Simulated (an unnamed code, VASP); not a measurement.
# Zr (linear Zr chain): VASP beside the unnamed code

Wanted: the spread between two codes on one cell, functional and k mesh. The cell is taken from a series of runs on this material, whose earlier steps may have relaxed, scaled, displaced or heated it; both programs get it as it stands. Other levels of theory on this material are compared in a session of their own.

Method: plane waves, with VASP 6.6.1 beside it; PBE, spin-orbit coupling, in the unnamed code.

### Step 1. The structure

The cell holds 1 atom: 1 Zr. Its edges and angles: a = 7.500 Å, b = 7.500 Å, c = 2.539 Å, α = 90.0°, β = 90.0°, γ = 90.0°. Vacuum lies along a and b. The structure's axis is c.

### Step 2. The unnamed code: single point, PBE, spin-orbit coupling

The unnamed code runs on its fully relativistic PAW (standard-fr) files.

With cell and atoms fixed, the geometry can't cause a difference; cores, projectors, grids and the points listed under the comparison can.

The input, input.yaml:

```yaml
crystal:
  lattice:
    - [7.5, 0.0, 0.0]
    - [0.0, 7.5, 0.0]
    - [0.0, 0.0, 2.5385322133]
  atoms:
    - { symbol: Zr, position: [0.5, 0.5, 0.0], spin: 0.24, spin_axis: [0.0, 0.0, 1.0] }
kpoints:
  mp_grid: { grid: [1, 1, 32] }
  band_path: { path: ["Γ", Z], npoints: 60 }
scf:
  occupations: { method: fermi_dirac, width: 0.05 }
hamiltonian:
  xc: pbe
  pseudopotentials: { kind: paw_fr }
output:
  transmission:
    e_range: [-0.42, 0.42]
    de: 0.035
    kmesh: [1, 1]
    reduced_basis: false
    leads: [[0, 0]]
magnetization:
  noncollinear: true
  spin_orbit: true
```

Run with:

```
> dft run input.yaml --threads 4 --pin off --max-ram 8192MiB --backend cpu --events-out ev --progress --plain --runs-dir out
```

Numbers of over 12 decimals in the logs are rounded to 6 here.

Output:

```text
Engine: dft, aarch64-unknown-linux-gnu
Pseudopotentials: kind: paw_fr
Pseudopotential: Zr, paw_fr, valence charge 12, recommended cutoff 420 eV (normal), Zr.paw#standard-fr
Functional definition: PBE
  parameter kappa = 0.804
  parameter beta = 0.066725
  exchange = pbe_x(kappa = kappa, mu = beta*pi^2/3)
  correlation = pbe_c(beta = beta)
Crystal: 1 atoms, lattice volume = 142.792 Å³
Basis set: ecut = 420 eV, 2809 PW (Γ)
Bands: 20, of which v1, the nominal top of the filled ones, is band 12 counted from 1 (11 counted from 0)
Symmetry: 8 space group operations + 8 with time reversal
Magnetic group: BNS 123.345 (UNI 1005), of the structure as read, at distance tolerance 5.2e-5 Å
k-points: 17 of 32
Projection manifold: j_resolved (fully-relativistic pseudo-atomic orbitals)
Non-local potential: Zr, projectors of the file, l = 0: 3, l = 1: 4, l = 2: 4, l = 3: 4
PAW form: soft (Blöchl's): semilocal exchange-correlation on the pseudo side does not see the compensation charge
PAW one-centre angular grid: Zr, 590 points (default); XC on 64 Gauss nodes
Initial density: superposition of atomic densities (neutral atoms: chi_scale 0, normalization atom)
Starting moments: Σ|m| = 0.24 μB on 1 of 1 site
Initial wavefunctions: pseudopotential atomic-orbital guess
Functional: x = pbe(κ = 0.804, μ = 0.219515), c = pbe(β = 0.066725)
SCF iter   1: F=—  HF=-4182.358581 eV  |F-HF|=—  |Δ(HF+E_count)|=         —  Δρ=3.84e-2  dr2=4.18e0  dr2_m=1.39e-2  ethr=3.10e-3  |M|=7.29e-2 ∫|m|=7.29e-2 μB  |m|>n=9.5e-5 m-floor=9.5e-5 τ_xc=0.0e0 mc-row=9.5e-5  β_m=0.30  ⟨swp⟩=9.5  Hψ=2246  notcnv=0
preconditioner: auto → none  [metal: Δε(μ)=0.070 eV  Ē_g=3.121 eV  σ=0.050 eV  W_gap=0.31  n_scr=12 (ndim 8)  ℏωp=6.2 eV  f_vac=0.507  D(μ)=1.58/eV (n_scr^D=8)  sad-step TF]
SCF iter   2: F=—  HF=-4181.641890 eV  |F-HF|=—  |Δ(HF+E_count)|=   7.17e-1  Δρ=2.51e-2  dr2=2.01e0  dr2_m=6.19e-3  ethr=3.10e-3  |M|=9.23e-2 ∫|m|=9.24e-2 μB  |m|>n=0.0e0 m-floor=0.0e0 τ_xc=2.3e-5 mc-row=0.0e0  β_m=0.30  ⟨swp⟩=2.8  Hψ=732  notcnv=0  defer=13
SCF iter   3: F=—  HF=-4181.045577 eV  |F-HF|=—  |Δ(HF+E_count)|=   5.96e-1  Δρ=7.60e-3  dr2=6.51e-2  dr2_m=2.02e-3  ethr=3.10e-3  |M|=1.58e-1 ∫|m|=1.58e-1 μB  |m|>n=0.0e0 m-floor=0.0e0 τ_xc=1.5e-5 mc-row=0.0e0  β_m=0.30  ⟨swp⟩=3.0  Hψ=691  notcnv=0  defer=13
SCF iter   4: F=—  HF=-4181.034017 eV  |F-HF|=—  |Δ(HF+E_count)|=   1.16e-2  Δρ=2.41e-3  dr2=1.57e-2  dr2_m=1.44e-3  ethr=5.42e-4  |M|=1.43e-1 ∫|m|=1.43e-1 μB  |m|>n=0.0e0 m-floor=0.0e0 τ_xc=2.1e-5 mc-row=0.0e0  β_m=0.30  ⟨swp⟩=3.0  Hψ=669  notcnv=0  defer=13
SCF iter   5: F=—  HF=-4181.031976 eV  |F-HF|=—  |Δ(HF+E_count)|=   2.04e-3  Δρ=1.39e-3  dr2=9.41e-4  dr2_m=6.36e-4  ethr=1.31e-4  |M|=1.57e-1 ∫|m|=1.57e-1 μB  |m|>n=0.0e0 m-floor=0.0e0 τ_xc=2.9e-5 mc-row=0.0e0  β_m=0.30  ⟨swp⟩=2.1  Hψ=511  notcnv=0  defer=13
SCF iter   6: F=—  HF=-4181.032817 eV  |F-HF|=—  |Δ(HF+E_count)|=   8.41e-4  Δρ=1.04e-3  dr2=2.54e-4  dr2_m=3.51e-4  ethr=7.84e-6  |M|=1.60e-1 ∫|m|=1.60e-1 μB  |m|>n=0.0e0 m-floor=0.0e0 τ_xc=3.8e-5 mc-row=0.0e0  β_m=1.00  ⟨swp⟩=2.8  Hψ=523  notcnv=0  defer=13
SCF iter   7: F=—  HF=-4181.033471 eV  |F-HF|=—  |Δ(HF+E_count)|=   6.55e-4  Δρ=5.92e-4  dr2=1.09e-4  dr2_m=1.15e-4  ethr=2.12e-6  |M|=1.90e-1 ∫|m|=1.90e-1 μB  |m|>n=0.0e0 m-floor=0.0e0 τ_xc=5.3e-5 mc-row=0.0e0  β_m=1.00  ⟨swp⟩=2.0  Hψ=542  notcnv=0  defer=13
SCF iter   8: F=—  HF=-4181.033961 eV  |F-HF|=—  |Δ(HF+E_count)|=   4.89e-4  Δρ=6.93e-4  dr2=1.48e-6  dr2_m=1.58e-4  ethr=9.06e-7  |M|=2.24e-1 ∫|m|=2.25e-1 μB  |m|>n=0.0e0 m-floor=0.0e0 τ_xc=7.5e-5 mc-row=0.0e0  β_m=1.00  ⟨swp⟩=2.0  Hψ=516  notcnv=0  defer=13
SCF iter   9: F=—  HF=-4181.034512 eV  |F-HF|=—  |Δ(HF+E_count)|=   5.52e-4  Δρ=7.96e-4  dr2=9.38e-6  dr2_m=2.08e-4  ethr=1.24e-8  |M|=2.65e-1 ∫|m|=2.65e-1 μB  |m|>n=0.0e0 m-floor=0.0e0 τ_xc=1.0e-4 mc-row=0.0e0  β_m=1.00  ⟨swp⟩=4.1  Hψ=883  notcnv=0  defer=13
SCF iter  10: F=—  HF=-4181.035285 eV  |F-HF|=—  |Δ(HF+E_count)|=   7.73e-4  Δρ=8.60e-4  dr2=3.56e-5  dr2_m=2.43e-4  ethr=1.24e-8  |M|=3.10e-1 ∫|m|=3.10e-1 μB  |m|>n=0.0e0 m-floor=0.0e0 τ_xc=1.4e-4 mc-row=0.0e0  β_m=1.00  ⟨swp⟩=3.9  Hψ=859  notcnv=0  defer=13
[...]
Mixer restart at iter 15: flushing history
spin-set hold released at iteration 15 (site moments' squared step at or under half its running peak, from the soft ceiling on): the magnetisation degrees of freedom join the quasi-Newton model from the next iteration; the mixer history was flushed
SCF iter  16: F=—  HF=-4181.038266 eV  |F-HF|=—  |Δ(HF+E_count)|=   1.00e-4  Δρ=4.43e-4  dr2=2.02e-4  dr2_m=2.31e-5  ethr=1.24e-8  |M|=4.84e-1 ∫|m|=4.85e-1 μB  |m|>n=0.0e0 m-floor=0.0e0 τ_xc=4.9e-4 mc-row=0.0e0  β_m=0.41  ⟨swp⟩=4.1  Hψ=854  notcnv=0  defer=13
SCF iter  17: F=—  HF=-4181.038345 eV  |F-HF|=—  |Δ(HF+E_count)|=   7.90e-5  Δρ=2.13e-4  dr2=4.11e-5  dr2_m=1.24e-5  ethr=1.24e-8  |M|=4.89e-1 ∫|m|=4.89e-1 μB  |m|>n=0.0e0 m-floor=0.0e0 τ_xc=5.6e-4 mc-row=0.0e0  β_m=0.53  ⟨swp⟩=3.4  Hψ=677  notcnv=0  defer=13
SCF iter  18: F=—  HF=-4181.038412 eV  |F-HF|=—  |Δ(HF+E_count)|=   6.71e-5  Δρ=1.44e-4  dr2=3.34e-6  dr2_m=6.85e-6  ethr=1.24e-8  |M|=4.97e-1 ∫|m|=4.97e-1 μB  |m|>n=0.0e0 m-floor=0.0e0 τ_xc=6.6e-4 mc-row=0.0e0  β_m=0.77  ⟨swp⟩=2.8  Hψ=614  notcnv=0  defer=13
SCF iter  19: F=—  HF=-4181.038446 eV  |F-HF|=—  |Δ(HF+E_count)|=   3.47e-5  Δρ=9.73e-5  dr2=1.33e-6  dr2_m=3.10e-6  ethr=1.24e-8  |M|=5.06e-1 ∫|m|=5.06e-1 μB  |m|>n=0.0e0 m-floor=0.0e0 τ_xc=7.4e-4 mc-row=0.0e0  β_m=0.88  ⟨swp⟩=2.5  Hψ=572  notcnv=0  defer=13
SCF iter  20: F=—  HF=-4181.038466 eV  |F-HF|=—  |Δ(HF+E_count)|=   1.97e-5  Δρ=1.86e-5  dr2=8.58e-8  dr2_m=1.17e-7  ethr=8.33e-10  |M|=5.17e-1 ∫|m|=5.17e-1 μB  |m|>n=0.0e0 m-floor=0.0e0 τ_xc=8.2e-4 mc-row=0.0e0  β_m=0.94  ⟨swp⟩=5.8  Hψ=1707  notcnv=0
SCF iter  21: F=—  HF=-4181.038467 eV  |F-HF|=—  |Δ(HF+E_count)|=   5.81e-7  Δρ=7.73e-6  dr2=1.57e-8  dr2_m=2.04e-8  ethr=7.15e-10  |M|=5.18e-1 ∫|m|=5.18e-1 μB  |m|>n=0.0e0 m-floor=0.0e0 τ_xc=8.1e-4 mc-row=0.0e0  β_m=0.97  ⟨swp⟩=4.0  Hψ=1189  notcnv=0
SCF iter  22: F=—  HF=-4181.038467 eV  |F-HF|=—  |Δ(HF+E_count)|=   1.35e-7  Δρ=3.47e-6  dr2=5.33e-9  dr2_m=3.99e-9  ethr=1.31e-10  |M|=5.18e-1 ∫|m|=5.18e-1 μB  |m|>n=0.0e0 m-floor=0.0e0 τ_xc=8.0e-4 mc-row=0.0e0  β_m=0.99  ⟨swp⟩=4.0  Hψ=1194  notcnv=0
SCF iter  23: F=—  HF=-4181.038467 eV  |F-HF|=—  |Δ(HF+E_count)|=   1.37e-8  Δρ=5.82e-7  dr2=1.35e-10  dr2_m=1.12e-10  ethr=4.44e-11  |M|=5.18e-1 ∫|m|=5.18e-1 μB  |m|>n=0.0e0 m-floor=0.0e0 τ_xc=7.9e-4 mc-row=0.0e0  β_m=0.99  ⟨swp⟩=2.5  Hψ=632  notcnv=0
SCF iter  24: F=-4181.038467 eV  HF=-4181.038467 eV  |F-HF|=0.00e0  |Δ(HF+E_count)|=  3.89e-10  Δρ=9.57e-8  dr2=7.77e-12  dr2_m=3.40e-12  ethr=1.13e-12  |M|=5.18e-1 ∫|m|=5.18e-1 μB  |m|>n=0.0e0 m-floor=0.0e0 τ_xc=7.9e-4 mc-row=0.0e0  ⟨swp⟩=3.0  Hψ=776  notcnv=0
SCF 1 converged in 24 iterations: F = -4181.038467 eV  dr2 = 7.77e-12
  greatest PAW one-centre occupation: 0.996 electrons in one spin orbital (limit 2), on the Zr atom at site 0 (counted from 0), in its partial waves of l = 0
NSCF: frozen V_eff on 61 k-points
transmission: 4 of 4 steps passed
SCF converged after 24 iterations
Magnetization: |M| = 0.5178 μB,  M = (-0.0000, +0.0000, +0.5178) μB
Absolute magnetization: 0.5181 μB (∫|m|, with the PAW one-centre terms)
  site 0: m = (-0.0000, +0.0000, +0.2182) μB, |m| = 0.2182 μB  (R = 1.05 Å)
Free energy (F): -4181.038467 eV
Harris-Foulkes:  -4181.038467 eV  (|F-HF|=0.00e0)
Internal energy: -4181.014557 eV  (E = F + TS)
E sigma→0 (E₀):  -4181.026512 eV
Entropy (-TS):   -0.023910 eV (-23.910 meV/atom)
Fermi energy:    -0.595867 eV
--- Per-component energies (eV) ---
  E_band       = -272.589621
  E_kinetic    = 332.111651
  E_local      = -1984.745076  (includes V_loc(G=0)·N_el)
  E_nonlocal   = 84.141765
  E_hartree    = 782.262622
  E_xc         = -158.482225
  E_vxc        = -186.689839  (∫ρ·V_xc dr)
  E_paw        = -2956.010234  (= ΣΔE_a)
  E_vpaw       = -81.933487  (= ΣTr[D̂ρ^β])
  E_aug_tail   = 0.000027  (compensation charges beyond the density's cutoff)
  E_ewald      = -280.293085
  E_smearing   = -0.023910  (= −TS)
  E_closure    = -0.000000  (closes the sum)
  Σ components = -4181.038467   (vs F -4181.038467, Δ=0.00e0)
--- Band table (eV; the first three rows and the last of 17) ---
  k-point 0: bands = [... 8 lower, -3.1457, -2.9592, -1.9369, -1.6301, -0.8877, -0.6613, -0.4527, -0.3652, ... 4 higher]
  k-point 1: bands = [... 8 lower, -3.0798, -2.8921, -1.9038, -1.5982, -0.8721, -0.6461, -0.4370, -0.3497, ... 4 higher]
  k-point 2: bands = [... 8 lower, -2.8903, -2.6978, -1.7992, -1.4980, -0.8256, -0.6008, -0.3902, -0.3032, ... 4 higher]
  k-point 16: bands = [... 8 lower, -2.3637, -2.3240, -2.1695, -2.1297, 1.2567, 1.4373, 1.6952, 1.8296, ... 4 higher]
--- Transmission ---
  basis      : 497 plane waves across, 4 finite elements along
  points     : 1, standing for a mesh of 1 x 1
  filling    : by the input's occupations and mesh, since the crystals that have channels conduct as metals do. If one of these is a semiconductor, that mesh has misplaced its level
  energies   : 25 from -0.420000 to 0.420000 eV about the Fermi level, 0.035000 eV apart; the leads are filled to 0.000000 eV, and channels, transmission and decay are at 0.000000 eV
  crystal 0  : Zr1, at the sites [0, 0], period 2.5385 Å: whole cells are its period
    offset         : up to 0.0000 Å between an atom of the period and one for which it stands
    filled         : 4.6 meV under the level at which it is neutral
    channels       : 8.000000e0 of both spins
    conductance    : 5.7765e14 S/m² at 300 K; may be off by some 0.0 % by where its bands' edges are placed, 1.5 % from the distance to neutral
```

Elapsed: 17 min, on 4 threads of Arm Neoverse N1, shared host; peak memory 4.7 GiB.

Reading the cycles: dr2 is the Hartree energy of the density residual (eV), the measure of convergence; HF is the Harris–Foulkes estimate of the energy, which meets the free energy F at convergence.

### Step 3. VASP: single point, PBE, spin-orbit coupling

The same cell, functional, mesh and smearing now go to VASP, with its own data sets.

Lines of VASP's logs that name or quote its potential files are left out.

The input, INCAR:

```
SYSTEM = Zr
PREC = Accurate
ENCUT = 400
EDIFF = 1E-06
NELM = 200
ISMEAR = -1
SIGMA = 0.05
LREAL = .FALSE.
ALGO = Normal
GGA = PE
LNONCOLLINEAR = .TRUE.
MAGMOM = -0 0 0.22
NBANDS = 24
GGA_COMPAT = .FALSE.
LASPH = .TRUE.
LSORBIT = .TRUE.
LORBMOM = .TRUE.
ISYM = -1
LMAXMIX = 4
LORBIT = 11
LWAVE = .FALSE.
LCHARG = .FALSE.
ISIF = 2
KPAR = 2
```

The input, POSCAR:

```
Zr
1.0
    7.5000000000      0.0000000000      0.0000000000
    0.0000000000      7.5000000000      0.0000000000
    0.0000000000      0.0000000000      2.5385322133
Zr
1
Direct
    0.5000000000      0.5000000000      0.0000000000
```

The input, KPOINTS:

```
Automatic mesh
0
Gamma
1 1 32
0 0 0
```

The projector-augmented-wave data sets are Zr_sv (PBE family, release 64).

Run with:

```
> mpirun -np 2 vasp_ncl
```

Output:

```text
[banner, memory and clock lines left out]
running    2 mpi-ranks, on    1 nodes
 distrk:  each k-point on    1 cores,    2 groups
 distr:  one band on    1 cores,    1 groups

 POSCAR found type information on POSCAR Zr
 POSCAR found :  1 types and       1 ions
 LDA part: xc-table for (Slater+PW92), standard interpolation
 POSCAR, INCAR and KPOINTS ok, starting setup
 FFT: planning ... GRIDC
 FFT: planning ... GRID_SOFT
 FFT: planning ... GRID
 WAVECAR not read
 entering main loop
       N       E                     dE             d eps       ncg     rms          rms(c)
DAV:   1     0.660217500499E+02    0.66022E+02   -0.52960E+03  2064   0.626E+02
DAV:   2     0.292723083507E+01   -0.63095E+02   -0.59410E+02  2224   0.182E+02
DAV:   3    -0.527905365136E+01   -0.82063E+01   -0.77925E+01  2736   0.392E+01
DAV:   4    -0.555670707582E+01   -0.27765E+00   -0.27190E+00  2072   0.727E+00
DAV:   5    -0.556231106012E+01   -0.56040E-02   -0.55987E-02  2208   0.978E-01    0.885E+00
DAV:   6    -0.501741475857E+01    0.54490E+00   -0.41641E-01  1576   0.591E+00    0.452E+00
DAV:   7    -0.493233306635E+01    0.85082E-01   -0.24838E-01  1824   0.437E+00    0.131E+00
DAV:   8    -0.493723788911E+01   -0.49048E-02   -0.14485E-02  2112   0.880E-01    0.564E-01
DAV:   9    -0.493881816584E+01   -0.15803E-02   -0.23596E-03  1864   0.300E-01    0.256E-01
DAV:  10    -0.494043295999E+01   -0.16148E-02   -0.11803E-03  1912   0.257E-01    0.127E-01
DAV:  11    -0.494217374379E+01   -0.17408E-02   -0.13082E-03  1984   0.227E-01    0.112E-01
DAV:  12    -0.494316943144E+01   -0.99569E-03   -0.45207E-04  1928   0.147E-01    0.956E-02
DAV:  13    -0.494383576753E+01   -0.66634E-03   -0.58120E-04  1864   0.148E-01    0.608E-02
DAV:  14    -0.494401038749E+01   -0.17462E-03   -0.23007E-04  2224   0.945E-02    0.432E-02
DAV:  15    -0.494415550050E+01   -0.14511E-03   -0.28894E-04  1680   0.100E-01    0.305E-02
DAV:  16    -0.494423406102E+01   -0.78561E-04   -0.14487E-04  1856   0.775E-02    0.141E-02
DAV:  17    -0.494424745024E+01   -0.13389E-04   -0.54139E-05  1736   0.461E-02    0.540E-03
DAV:  18    -0.494425221682E+01   -0.47666E-05   -0.64848E-06  2152   0.188E-02    0.327E-03
DAV:  19    -0.494425310808E+01   -0.89126E-06   -0.67901E-07  1712   0.603E-03
   1 F= -.49442531E+01 E0= -.49323473E+01  d E =-.238116E-01  mag=     0.0095    -0.0023     0.5326
```

From OUTCAR (step 3):

```text
ion  position               nearest neighbor table
   1  0.500  0.500  0.000-

 Found     32 irreducible k-points:

   k-points           NKPTS =     32   k-points in BZ     NKDIM =     32   number of bands    NBANDS=     24

   dimension x,y,z NGX =    50 NGY =   50 NGZ =   18
   dimension x,y,z NGXF=   100 NGYF=  100 NGZF=   36

   ENCUT  =  400.0 eV  29.40 Ry    5.42 a.u.  12.23 12.23  4.14*2*pi/ulx,y,z

   NELECT =      12.0000    total number of electrons

 k-points in reciprocal lattice and weights: Automatic mesh
   0.00000000  0.00000000  0.00000000       0.031
   0.00000000  0.00000000  0.03125000       0.031
   0.00000000  0.00000000  0.06250000       0.031
   0.00000000  0.00000000  0.09375000       0.031
   0.00000000  0.00000000  0.12500000       0.031
   0.00000000  0.00000000  0.15625000       0.031
   0.00000000  0.00000000  0.18750000       0.031
   0.00000000  0.00000000  0.21875000       0.031
   0.00000000  0.00000000  0.25000000       0.031
[...]
0.00000000  0.00000000 -0.06250000       0.031
   0.00000000  0.00000000 -0.03125000       0.031

 average (electrostatic) potential at core
       1 -85.3297

 E-fermi :  -1.4185

 k-point     1 :       0.0000    0.0000    0.0000
  band No.  band energies     occupation
    ...
     10      -3.7794      1.00000
     11      -2.7604      1.00000
     12      -2.4446      1.00000
     13      -1.7130      0.99724
     14      -1.4892      0.80446
     15      -1.2703      0.04906
     16      -1.1826      0.00886
     17      -0.0139      0.00000
     18       0.1068      0.00000
     19       0.2407      0.00000
    ...

 k-point     2 :       0.0000    0.0000    0.0312
  band No.  band energies     occupation
    ...
     10      -3.7123      1.00000
     11      -2.7272      1.00000
     12      -2.4126      1.00000
     13      -1.6974      0.99624
     14      -1.4741      0.75234
     15      -1.2546      0.03634
     16      -1.1671      0.00651
     17      -0.0214      0.00000
     18       0.0999      0.00000
     19       0.2329      0.00000
    ...

 k-point     3 :       0.0000    0.0000    0.0625
  band No.  band energies     occupation
    ...
     10      -3.5180      1.00000
     11      -2.6225      1.00000
     12      -2.3123      1.00000
     13      -1.6510      0.99053
     14      -1.4288      0.55126
     15      -1.2078      0.01458
     16      -1.1206      0.00258
     17      -0.0488      0.00000
     18       0.0739      0.00000
     19       0.2043      0.00000
    ...

  Total       -0.4801987     -0.4801990     -0.0034679      0.0000001      0.0000015     -0.0000009
  in kB       -5.3879843     -5.3879883     -0.0389108      0.0000010      0.0000168     -0.0000103
  external PRESSURE =      -3.6049611 kB  Pullay stress =       0.0000000 kB

  energy-cutoff  :      400.00
  volume of cell :      142.79
      direct lattice vectors                 reciprocal lattice vectors
     7.500000000  0.000000000  0.000000000     0.133333333  0.000000000  0.000000000
     0.000000000  7.500000000  0.000000000     0.000000000  0.133333333  0.000000000
     0.000000000  0.000000000  2.538532213     0.000000000  0.000000000  0.393928426

 POSITION                                       TOTAL-FORCE (eV/Angst)
 -----------------------------------------------------------------------------------
      3.75000      3.75000      0.00000        -0.000000     -0.000001     -0.000001
 -----------------------------------------------------------------------------------
    total drift:                               -0.000000     -0.000001     -0.000001

  FREE ENERGIE OF THE ION-ELECTRON SYSTEM (eV)
  ---------------------------------------------------
  free  energy   TOTEN  =        -4.9442531081 eV

  energy  without entropy=       -4.9204415549  energy(sigma->0) =       -4.93234733

 orbital moment (x)

 # of ion     p       d       tot
 ----------------------------------------
  1         0.000  -0.000  -0.000
 ----------------------------------------
            0.000  -0.000  -0.000

 orbital moment (y)

 # of ion     p       d       tot
 ----------------------------------------
  1        -0.000   0.000   0.000
 ----------------------------------------
           -0.000   0.000   0.000

 orbital moment (z)

 # of ion     p       d       tot
 ----------------------------------------
  1        -0.000  -0.063  -0.063
 ----------------------------------------
           -0.000  -0.063  -0.063

 Spin-Orbit-Coupling matrix elements
 Ion:    1  E_soc:     -0.1506856

 total charge
# of ion       s       p       d       tot
------------------------------------------
    1        2.232   5.877   1.964  10.073

 magnetization (x)
# of ion       s       p       d       tot
------------------------------------------
    1        0.000   0.000   0.005   0.005

 magnetization (y)
# of ion       s       p       d       tot
------------------------------------------
    1       -0.000  -0.000  -0.001  -0.001

 magnetization (z)
# of ion       s       p       d       tot
------------------------------------------
    1        0.009   0.003   0.287   0.299

[... 3 further parts left out ...]
```

### Step 4. Side by side

Known differences besides the potentials themselves: VASP starts from the moments at which the unnamed code ended; spin-orbit coupling enters by fully relativistic files in the unnamed code and inside the spheres in VASP; the cutoff is 420 eV in the unnamed code and 400 eV in VASP; site moments are counted in spheres of each program's own size. Total energies have different zeros and are not compared.

Compared:

| quantity | unnamed code | VASP | difference |
| --- | --- | --- | --- |
| moment on Zr1, size (μB) | 0.22 | 0.30 | -0.08 |

### Step 5. Results

```yaml
difference_in_moment_on_zr1_size_single_point_pbe_spin_orbit_coupling: -0.075 μB
```

What this shows: The difference in moment on Zr1, size is -0.075 μB (single point, PBE, spin-orbit coupling). 5 further pairs of this series are not shown here. How closely two codes agree says nothing of how well the functional describes the real material.

[Lines on the potential files, build, host, timing and source positions are cut from VASP's logs without a mark.]

[Logs are printed without paths, hosts, clocks, repeated set-up lines and the standing remarks that a program may print on its own settings, such as how far it seeks lower states.]

[Hosts, paths, dates, database ids (printed as entryN), source tags and the programs' standing remarks are cut or masked in the printed files.]

[VASP runs that did not converge can be left out without a line of their own.]
